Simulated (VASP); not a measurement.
RbVF3 (space group Pm-3m): computed properties

Method: r2SCAN meta-GGA, VASP's PBE PAW potentials (set 64) (plane waves; VASP).

- space group = Pm-3m (221)
- cell = a = 4.1851 Å, b = 4.1851 Å, c = 4.1851 Å, α = 90.00°, β = 90.00°, γ = 90.00°
- volume per atom = 14.66 Å³/atom
- band gap (over mesh and band path) = 2.01 eV
- smallest direct gap (over mesh and band path) = 2.34 eV
- cell moment = 3.00 μB
- band-edge character = indirect, R to Γ
- density = 4.38 g/cm³

```
RbVF3
1.0
    4.18510     0.00000     0.00000
    0.00000     4.18510     0.00000
    0.00000     0.00000     4.18510
Rb V F
1 1 3
Direct
  0.00000   0.00000   0.00000
  0.50000   0.50000   0.50000
  0.00000   0.50000   0.50000
  0.50000   0.00000   0.50000
  0.50000   0.50000   0.00000
```

The run has a spin-polarised start. With one V per cell, the order is ferromagnetic. Other spin orders were not tried in this run.

The structure comes from a computed database's RbVF3 entry (Pm-3m); how it stands against other phases isn't given here. It was relaxed first. Symmetry was kept, so distortions that lower it aren't found.
